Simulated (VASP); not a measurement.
Computed with r2SCAN meta-GGA, VASP's PBE PAW potentials (set 64) (plane waves; VASP). For the first row: Run with 520 eV cut-off, 7×7×7 Γ-centred mesh, Gaussian smearing of 0.050 eV, potentials Sn_d Te.

```csv
system,energy (eV/atom)
SnTe (rock salt),-25.3449
Sn atom,-21.4885
Te atom,-23.1488
```

Atoms are spin-polarised in a large box without symmetry, with the spin fixed by Hund's rule, and may not be in the lowest state of each functional; no zero-point energy is added.  Spin-orbit coupling is left out, which shifts such energies by up to tenths of an eV for the heavy elements here.

Task: What is the cohesive energy per atom of SnTe?

Result: The references average (1×(-21.4885) + 1×(-23.1488))/2 = -22.3186 eV, so the cohesive energy is -22.3186 − (-25.3449) = 3.026 eV/atom.
